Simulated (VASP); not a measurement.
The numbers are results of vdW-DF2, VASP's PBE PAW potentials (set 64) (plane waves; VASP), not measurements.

Input for VASP

INCAR:
```
ISMEAR = 0   ! Gaussian
EDIFF = 1E-7
LREAL = .FALSE.
GGA = ML
LUSE_VDW = .TRUE.
ENCUT = 520   ! plane-wave cut-off (eV)
SIGMA = 0.05   ! width (eV)
ISIF = 2   ! forces and stress, cell fixed
LASPH = .TRUE.
NELM = 100   ! most electronic steps
SYSTEM = Li2Se
LCHARG = .FALSE.
LMAXMIX = 4   ! l cut-off of mixed one-centre charges
ZAB_VDW = -1.8867
ALGO = Normal   ! blocked Davidson
LWAVE = .FALSE.
AGGAC = 0.0
PREC = Accurate
```

**POSCAR**
```
Li2Se
1
    0.0000000000     2.9816699297     2.9816699297
    2.9816699297     0.0000000000     2.9816699297
    2.9816699297     2.9816699297     0.0000000000
Li Se
2 1
Direct
  0.2500000000   0.2500000000   0.2500000000
  0.7500000000   0.7500000000   0.7500000000
  0.0000000000   0.0000000000   0.0000000000
```

### KPOINTS
```
Automatic mesh
0
gamma
6 6 6
```

POTCAR, in this order: Li_sv Se (PBE.64 set). Program: vasp_std.

Output of the run:

OSZICAR:
```
       N       E                     dE             d eps       ncg     rms          rms(c)
DAV:   1     0.394166269333E+02    0.39417E+02   -0.60056E+03   320   0.119E+03
DAV:   2    -0.204487851070E+01   -0.41462E+02   -0.38894E+02   410   0.184E+02
DAV:   3    -0.797543023948E+01   -0.59306E+01   -0.59167E+01   572   0.537E+01
DAV:   4    -0.818874352603E+01   -0.21331E+00   -0.21317E+00   446   0.124E+01
DAV:   5    -0.819302092424E+01   -0.42774E-02   -0.42769E-02   512   0.155E+00    0.265E+00
DAV:   6    -0.792237483802E+01    0.27065E+00   -0.62530E-01   352   0.362E+00    0.150E+00
DAV:   7    -0.791440453479E+01    0.79703E-02   -0.25711E-01   430   0.273E+00    0.767E-01
DAV:   8    -0.792081640326E+01   -0.64119E-02   -0.33572E-02   346   0.177E+00    0.246E-01
DAV:   9    -0.792037693507E+01    0.43947E-03   -0.31729E-03   482   0.321E-01    0.113E-01
DAV:  10    -0.792026716666E+01    0.10977E-03   -0.44888E-04   340   0.229E-01    0.494E-02
DAV:  11    -0.792027103016E+01   -0.38635E-05   -0.27075E-05   408   0.506E-02    0.165E-02
DAV:  12    -0.792027346538E+01   -0.24352E-05   -0.15409E-05   382   0.234E-02    0.657E-03
DAV:  13    -0.792027254245E+01    0.92293E-06   -0.24920E-06   436   0.924E-03    0.137E-03
DAV:  14    -0.792027249843E+01    0.44016E-07   -0.38052E-08   276   0.172E-03
   1 F= -.79202725E+01 E0= -.79202725E+01  d E =-.412298E-18
```

**OUTCAR**
```
------------------------ aborting loop because EDIFF is reached ----------------------------------------
  FORCE on cell =-STRESS in cart. coord.  units (eV):
  Direction    XX          YY          ZZ          XY          YZ          ZX
  --------------------------------------------------------------------------------------
  Total        0.7378120      0.7378120      0.7378120     -0.0000000     -0.0000000      0.0000000
  in kB       22.2970604     22.2970604     22.2970604     -0.0000000     -0.0000000      0.0000000
  external PRESSURE =      22.2970604 kB  Pullay stress =       0.0000000 kB
  volume of cell :       53.02
      direct lattice vectors                 reciprocal lattice vectors
     0.000000000  2.981669930  2.981669930    -0.167691264  0.167691264  0.167691264
     2.981669930  0.000000000  2.981669930     0.167691264 -0.167691264  0.167691264
     2.981669930  2.981669930  0.000000000     0.167691264  0.167691264 -0.167691264
 POSITION                                       TOTAL-FORCE (eV/Angst)
 -----------------------------------------------------------------------------------
      1.49083      1.49083      1.49083         0.000000      0.000000      0.000000
      4.47250      4.47250      4.47250        -0.000000     -0.000000     -0.000000
      0.00000      0.00000      0.00000        -0.000000     -0.000000     -0.000000
 -----------------------------------------------------------------------------------
    total drift:                                0.000000     -0.000000      0.000000
  FREE ENERGIE OF THE ION-ELECTRON SYSTEM (eV)
  ---------------------------------------------------
  free  energy   TOTEN  =        -7.9202724984 eV

  energy  without entropy=       -7.9202724984  energy(sigma->0) =       -7.92027250
```
(Selected blocks of OUTCAR.)

File OUTCAR:
```
 val. band max:        1.1535220738   @ k =   0.0000   0.0000   0.0000

 cond. band min:       4.2911714962   @ k =   0.5000   0.5000   0.0000


 Fermi energy:         1.4471506869

 k-point     1 :       0.0000    0.0000    0.0000
  band No.  band energies     occupation
      1     -44.9662      2.00000
      2     -44.9433      2.00000
      3     -10.3544      2.00000
      4       1.1535      2.00000
      5       1.1535      2.00000
      6       1.1535      2.00000
      7       4.7704      0.00000
      8       6.8476      0.00000
      9       6.8476      0.00000
     10       6.8476      0.00000

 k-point     2 :       0.1667    0.0000    0.0000
  band No.  band energies     occupation
      1     -44.9646      2.00000
      2     -44.9447      2.00000
      3     -10.2708      2.00000
      4       0.1438      2.00000
      5       0.9984      2.00000
      6       0.9984      2.00000
      7       5.4765      0.00000
      8       7.2131      0.00000
      9       7.2131      0.00000
     10       7.5124      0.00000

 k-point     3 :       0.3333    0.0000    0.0000
  band No.  band energies     occupation
      1     -44.9602      2.00000
      2     -44.9487      2.00000
      3     -10.0896      2.00000
      4      -1.2038      2.00000
      5       0.7352      2.00000
      6       0.7352      2.00000
      7       6.1722      0.00000
      8       7.3728      0.00000
      9       7.3729      0.00000
     10       8.8199      0.00000

 k-point     4 :       0.5000    0.0000    0.0000
  band No.  band energies     occupation
      1     -44.9544      2.00000
      2     -44.9544      2.00000
      3      -9.9909      2.00000
      4      -1.7429      2.00000
      5       0.6209      2.00000
      6       0.6210      2.00000
      7       6.4374      0.00000
      8       7.2114      0.00000
      9       7.2114      0.00000
     10       9.4011      0.00000

 k-point     5 :       0.1667    0.1667    0.0000
...
```

The compound is Li2Se in the antifluorite structure. This cell is one point of a volume scan, at 0.94 of the reference volume.
